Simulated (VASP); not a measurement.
These are RPBE GGA, VASP's PBE PAW potentials (set 64) (plane waves; VASP) values and carry that method's errors.

The input files of a VASP run:

### KPOINTS
```
k-points along high-symmetry lines
10
Line-mode
Reciprocal
  0.000000   0.000000   0.000000 ! GAMMA
  0.500000  -0.000000   0.000000 ! M

  0.500000  -0.000000   0.000000 ! M
  0.333333   0.333333   0.000000 ! K

  0.333333   0.333333   0.000000 ! K
  0.000000   0.000000   0.000000 ! GAMMA

  0.000000   0.000000   0.000000 ! GAMMA
  0.000000   0.000000   0.500000 ! A

  0.000000   0.000000   0.500000 ! A
  0.500000  -0.000000   0.500000 ! L

  0.500000  -0.000000   0.500000 ! L
  0.333333   0.333333   0.500000 ! H

  0.333333   0.333333   0.500000 ! H
  0.000000   0.000000   0.500000 ! A

  0.500000  -0.000000   0.500000 ! L
  0.500000  -0.000000   0.000000 ! M

  0.333333   0.333333   0.500000 ! H
  0.333333   0.333333   0.000000 ! K
```

File POSCAR:
```
TiSe2
1
    1.7910278435    -3.1021512958     0.0000000000
    1.7910278435     3.1021512958     0.0000000000
    0.0000000000     0.0000000000     7.6981795888
Ti Se
1 2
Direct
  0.0000000000   0.0000000000   0.0000000000
  0.3333330000   0.6666670000   0.2016253677
  0.6666670000   0.3333330000   0.7983746323
```

### INCAR
```
SYSTEM = TiSe2
PREC = Accurate; ENCUT = 520; LREAL = .False.
LASPH = .True.; ICHARG = 11
EDIFF = 1E-7; NELM = 100; ALGO = Normal
LMAXMIX = 4
ISMEAR = 0; SIGMA = 0.05
GGA = RP
LWAVE = .False.; LCHARG = .False.; LORBIT = 11
```

POTCAR, in this order: Ti_sv Se (PBE.64 set). Program: vasp_std. Read from the step before: CHGCAR.

The run wrote:

OSZICAR:
```
       N       E                     dE             d eps       ncg     rms          rms(c)
DAV:   1     0.191163769082E+03    0.19116E+03   -0.11666E+04  2880   0.140E+03
DAV:   2     0.926413960662E+00   -0.19024E+03   -0.18864E+03  3504   0.345E+02
DAV:   3    -0.159432518473E+02   -0.16870E+02   -0.16431E+02  4760   0.971E+01
DAV:   4    -0.164702579995E+02   -0.52701E+00   -0.52651E+00  3528   0.169E+01
DAV:   5    -0.164990646087E+02   -0.28807E-01   -0.28797E-01  4424   0.289E+00
DAV:   6    -0.164993130181E+02   -0.24841E-03   -0.24840E-03  3592   0.290E-01
DAV:   7    -0.164993209146E+02   -0.78966E-05   -0.78964E-05  4440   0.407E-02
DAV:   8    -0.164993210019E+02   -0.87280E-07   -0.87038E-07  3768   0.446E-03
   1 F= -.16499321E+02 E0= -.16497695E+02  d E =-.325178E-02
```

OUTCAR:
```
 val. band max:        2.6978064462   @ k =   0.4630   0.0741   0.0000

 cond. band min:       2.7819598114   @ k =   0.2222   0.0000   0.0000



 k-point     1 :       0.0000    0.0000    0.0000
  band No.  band energies     occupation
      1     -55.4857      2.00000
      2     -31.6233      2.00000
      3     -31.6134      2.00000
      4     -31.6133      2.00000
      5     -11.0317      2.00000
      6     -10.1278      2.00000
      7      -1.9981      2.00000
      8       0.2484      2.00000
      9       0.2484      2.00000
     10       1.3882      2.00000
     11       2.8159      0.09562
     12       2.8159      0.09559
     13       2.8595      0.00373
     14       2.8595      0.00373
     15       3.1684      0.00000
     16       5.7466      0.00000

 k-point     2 :       0.0556    0.0000    0.0000
  band No.  band energies     occupation
      1     -55.4856      2.00000
      2     -31.6228      2.00000
      3     -31.6155      2.00000
      4     -31.6139      2.00000
      5     -11.0013      2.00000
      6     -10.1141      2.00000
      7      -1.9594      2.00000
      8       0.1209      2.00000
      9       0.2570      2.00000
     10       1.4799      2.00000
     11       2.3379      2.00000
     12       2.4963      2.00000
     13       2.9866      0.00000
     14       3.1624      0.00000
     15       3.3183      0.00000
     16       5.5829      0.00000

 k-point     3 :       0.1111    0.0000    0.0000
  band No.  band energies     occupation
      1     -55.4851      2.00000
      2     -31.6220      2.00000
      3     -31.6213      2.00000
      4     -31.6153      2.00000
      5     -10.9118      2.00000
      6     -10.0741      2.00000
      7      -1.8457      2.00000
      8      -0.1626      2.00000
      9       0.2794      2.00000
     10       1.6185      2.00000
     11       1.6689      2.00000
     12       2.1664      2.00000
     13       2.9581      0.00000
     14       3.4397      0.00000
...
```

The density is held fixed in this step, so its total energy and stress have no physical meaning. Without a dispersion term in the relaxation, distances and binding between the weakly bound layers, chains or molecules are unreliable, and so is what depends on them.

The compound is TiSe2 in the 1T layered structure. It was relaxed first, which changed the volume by +31 %.
